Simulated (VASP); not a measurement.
A periodic (110) film of CdTe (zinc blende) under biaxial in-plane strain, normal axis and ions relaxed with PBEsol. Gaps from PBEsol in VASP (PAW), over mesh and path in the film cell's folded zone.

Unless said otherwise, spin-orbit coupling is left out, though it shifts the bands of the heavy elements here.

```tsv
strain (%)	gap (eV)
-1	0.615
+0	0.637
+1	0.568
```

Task: Take the slope on the side of compression and predict the gap at -3 %.

Result: The slope is 0.022 eV per cent, which gives 0.637 + (0.022)(-3) = 0.57 eV. The run gave 0.56 eV, -0.01 eV from the line.

Runs of the series that failed, ran out of time, didn't relax or are held back are left out.

The compound is CdTe in the zinc blende structure. Strain is counted from a cubic lattice constant of 6.48 Å, which was not relaxed at this level, so the film at 0 % is not quite free of stress in the plane.
